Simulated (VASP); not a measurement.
Level of theory: PBE GGA, VASP's PBE PAW potentials (set 64) (plane waves; VASP).

Input for VASP

INCAR:
```
! general
SYSTEM   =  NbC
PREC     =  Accurate
ENCUT    =  600   ! plane-wave cut-off (eV)
LREAL    =  .FALSE.   ! projection in real space or not
LASPH    =  .TRUE.

! electronic loop
EDIFF    =  1E-7   ! SCF stop (eV)
NELM     =  100   ! most electronic steps
ALGO     =  Normal   ! blocked Davidson
LMAXMIX  =  4   ! l cut-off of mixed one-centre charges

! smearing
ISMEAR   =  1
SIGMA    =  0.1

! functional
GGA      =  PE   ! PBE

! ions
ISIF     =  2   ! forces and stress, cell fixed

! output
LWAVE    =  .FALSE.
LCHARG   =  .FALSE.
```

### POSCAR
```
NbC
1
    0.0000000000     2.2413057009     2.2413057009
    2.2413057009     0.0000000000     2.2413057009
    2.2413057009     2.2413057009     0.0000000000
Nb C
1 1
Direct
  0.0000000000   0.0000000000   0.0000000000
  0.4832686813   0.4832686813   0.5167313187
```

### KPOINTS
```
kpoints
0
gamma
14 14 14
```

POTCAR, in this order: Nb_sv C (PBE.64 set). Program: vasp_std.

### Question
Estimate the energy per atom (σ→0), largest force, band gap (on the k-mesh).

### Answer

The energy per atom (σ→0) comes out as -10.259 eV/atom, the band gap (on the k-mesh) comes out as none (metal, semimetal or under 0.01 eV) and the largest force is 0.777 eV/Å.

**OSZICAR**
```
...
DAV:   9    -0.205171694088E+02    0.26782E-02   -0.23540E-02  8256   0.120E+00    0.308E-01
DAV:  10    -0.205175232029E+02   -0.35379E-03   -0.13213E-03  8564   0.472E-01    0.121E-01
DAV:  11    -0.205174261720E+02    0.97031E-04   -0.63038E-04  7220   0.189E-01    0.255E-02
DAV:  12    -0.205174261730E+02   -0.95770E-09   -0.37754E-05  8760   0.863E-02    0.695E-03
DAV:  13    -0.205174258396E+02    0.33341E-06   -0.10520E-06  8644   0.847E-03    0.633E-03
DAV:  14    -0.205174259871E+02   -0.14748E-06   -0.57083E-07  7256   0.133E-02    0.297E-03
DAV:  15    -0.205174259405E+02    0.46576E-07   -0.32832E-08  4108   0.272E-03
   1 F= -.20517426E+02 E0= -.20517179E+02  d E =-.739485E-03
```

The compound is NbC in the rock salt structure. This cell was strained or had an atom moved on purpose. The electron count is odd and the run is not spin-polarised, which forces a metal.
